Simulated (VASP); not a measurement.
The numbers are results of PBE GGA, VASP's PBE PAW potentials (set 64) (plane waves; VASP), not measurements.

Input for VASP

**INCAR**
```
# general
SYSTEM  = HfN
PREC    = Accurate
ENCUT   = 400   # plane-wave cut-off (eV)
LREAL   = .False.
LASPH   = .True.   # aspherical one-centre terms

# electronic loop
EDIFF   = 1E-6
NELM    = 100   # most electronic steps
ALGO    = Normal
LMAXMIX = 6

# smearing
ISMEAR  = 0
SIGMA   = 0.05   # width (eV)

# functional
GGA     = PE   # PBE

# ions
ISIF    = 2   # forces and stress, cell fixed

# output
LWAVE   = .False.
LCHARG  = .False.
```

**POSCAR**
```
HfN
1
    0.0000000000     2.2558600000     2.2558600000
    2.2558600000     0.0000000000     2.2558600000
    2.2558600000     2.2558600000     0.0000000000
Hf N
1 1
Direct
  0.0089860000  -0.0005300000   0.0073680000
  0.4910140000   0.5005300000   0.4926320000
```

### KPOINTS
```
kpoints
0
G
  10 10 10
```

POTCAR, in this order: Hf_pv N (PBE.64 set). Program: vasp_std.

The resulting files:

OUTCAR:
```
 ion  position               nearest neighbor table
   1  0.009  0.999  0.007-   2 2.18   2 2.22   2 2.23   2 2.29   2 2.30   2 2.33
   2  0.491  0.501  0.493-   1 2.18   1 2.22   1 2.23   1 2.29   1 2.30   1 2.33
  LATTYP: Found a face centered cubic cell.
 ALAT       =     4.5117200000
 Subroutine PRICEL returns:
 Original cell was already a primitive cell.
 Subroutine GETGRP returns: Found  1 space group operations
The static configuration has the point symmetry C_1 .
The dynamic configuration has the point symmetry C_1 .
 Subroutine INISYM returns: Found  1 space group operations
 Subroutine IBZKPT returns following result:
 Found    504 irreducible k-points:

 Following reciprocal coordinates:
            Coordinates               Weight
  0.000000  0.000000  0.000000      1.000000
  0.100000  0.000000  0.000000      2.000000
  0.000000  0.100000  0.000000      2.000000
  0.000000  0.000000  0.100000      2.000000
  0.100000  0.100000  0.100000      2.000000
  0.200000  0.000000  0.000000      2.000000
  0.000000  0.200000  0.000000      2.000000
  0.000000  0.000000  0.200000      2.000000
  0.200000  0.200000  0.200000      2.000000
...
```

File OSZICAR:
```
       N       E                     dE             d eps       ncg     rms          rms(c)
DAV:   1     0.303250453622E+02    0.30325E+02   -0.71402E+03 11139   0.105E+03
DAV:   2    -0.229000012544E+02   -0.53225E+02   -0.50501E+02 14369   0.222E+02
DAV:   3    -0.246703293395E+02   -0.17703E+01   -0.17474E+01 14274   0.354E+01
DAV:   4    -0.246848146131E+02   -0.14485E-01   -0.14455E-01 13104   0.322E+00
DAV:   5    -0.246850583517E+02   -0.24374E-03   -0.24360E-03 14492   0.298E-01    0.502E+01
DAV:   6    -0.217898063950E+02    0.28953E+01   -0.15380E+01 12585   0.274E+01    0.419E+01
DAV:   7    -0.217231395730E+02    0.66667E-01   -0.62167E-01 12888   0.724E+00    0.263E+01
DAV:   8    -0.217086555528E+02    0.14484E-01   -0.10291E-01 13005   0.308E+00    0.534E+00
DAV:   9    -0.217014263576E+02    0.72292E-02   -0.40408E-02 13134   0.140E+00    0.148E+00
DAV:  10    -0.217010413422E+02    0.38502E-03   -0.24752E-03 13100   0.434E-01    0.127E-01
DAV:  11    -0.217010528005E+02   -0.11458E-04   -0.74328E-05 13493   0.980E-02    0.716E-02
DAV:  12    -0.217010495902E+02    0.32102E-05   -0.82159E-06 12833   0.265E-02    0.149E-02
DAV:  13    -0.217010494717E+02    0.11855E-06   -0.37373E-07  6849   0.680E-03
   1 F= -.21701049E+02 E0= -.21700548E+02  d E =-.100352E-02
```

**OUTCAR**
```
------------------------ aborting loop because EDIFF is reached ----------------------------------------
  FORCE on cell =-STRESS in cart. coord.  units (eV):
  Direction    XX          YY          ZZ          XY          YZ          ZX
  --------------------------------------------------------------------------------------
  Total        0.2238961      0.4562450      0.2423967     -0.0521556     -0.0644885     -0.0173642
  in kB       15.6239433     31.8377417     16.9149563     -3.6395312     -4.5001472     -1.2117094
  external PRESSURE =      21.4588804 kB  Pullay stress =       0.0000000 kB
  volume of cell :       22.96
      direct lattice vectors                 reciprocal lattice vectors
     0.000000000  2.255860000  2.255860000    -0.221644960  0.221644960  0.221644960
     2.255860000  0.000000000  2.255860000     0.221644960 -0.221644960  0.221644960
     2.255860000  2.255860000  0.000000000     0.221644960  0.221644960 -0.221644960
 POSITION                                       TOTAL-FORCE (eV/Angst)
 -----------------------------------------------------------------------------------
      2.27129      0.03689      2.27494        -0.369433     -0.864055     -0.449851
      2.24043      2.21897      2.23678         0.369433      0.864055      0.449851
 -----------------------------------------------------------------------------------
    total drift:                                0.000027      0.000042      0.000018
  FREE ENERGIE OF THE ION-ELECTRON SYSTEM (eV)
  ---------------------------------------------------
  free  energy   TOTEN  =       -21.7010494717 eV

  energy  without entropy=      -21.7000459550  energy(sigma->0) =      -21.70054771
```
(Selected blocks of OUTCAR.)

At this cut-off the stress carries a Pulay error, which pulls relaxed volumes low.

The structure comes from a computed database's HfN entry; how it stands against other phases isn't given here. The cell was not relaxed at this level, atoms are displaced from their ideal sites. The electron count is odd and the run is not spin-polarised, which forces a metal.
